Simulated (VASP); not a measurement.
VASP runs on Al (fcc) share one base input (PBE GGA, plane waves, VASP's PBE PAW potentials (set 64)) and change the settings named in each case.

**KPOINTS**
```
Automatic mesh
0
Gamma
14 14 14
0 0 0
```

INCAR:
```
ALGO=Normal
EDIFF=1E-6
ENCUT=400
GGA=PE
ISIF=2
ISMEAR=1
LASPH=.TRUE.
LCHARG=.FALSE.
LREAL=.FALSE.
LWAVE=.FALSE.
NELM=100
PREC=Accurate
SIGMA=0.1
SYSTEM=Al
```

**POSCAR**
```
Al
1
    0.0000000000     2.0250000000     2.0250000000
    2.0250000000     0.0000000000     2.0250000000
    2.0250000000     2.0250000000     0.0000000000
Al
1
Direct
  0.0000000000   0.0000000000   0.0000000000
```

POTCAR, in this order: Al (PBE.64 set). Program: vasp_std.

| change | E(σ→0) (eV/atom) | pressure (GPa) | −TS (eV) | irreducible k-points |
|---|---|---|---|---|
| base run | -3.7375 | -0.84 | 0.0004 | 104 |
| KGAMMA = .FALSE., KSPACING = 0.4, KPOINTS file removed | -3.7899 | -1.23 | -0.0010 | 20 |
| KGAMMA = .TRUE., KSPACING = 0.2, KPOINTS file removed | -3.7375 | -0.84 | 0.0004 | 104 |
| KGAMMA = .FALSE., KSPACING = 0.5, KPOINTS file removed | -3.7370 | -0.64 | -0.0012 | 28 |
| KGAMMA = .FALSE., KSPACING = 0.6, KPOINTS file removed | -3.6838 | 1.31 | -0.0042 | 10 |
| KGAMMA = .TRUE., KSPACING = 0.16, KPOINTS file removed | -3.7471 | -0.62 | -0.0006 | 165 |

The differences come from the k-mesh alone. KSPACING = 0.2 gives the base run's energy, pressure and number of k-points. The finer mesh at KSPACING = 0.16 still shifts energy and pressure, so the base mesh is not converged at this smearing. The changes are not monotonic: the energy at KSPACING = 0.5 lies close to the base run's by chance, while that at 0.4 lies further off.

Left out are runs that ran out of time, are held back, or changed the cell or the kind of run, fixed moments of cells without a moment, rows past the twelfth, gaps on odd meshes, pressures of charged cells and columns that move by less than the noise.

The compound is Al in the fcc structure. The cell was not relaxed at this level.
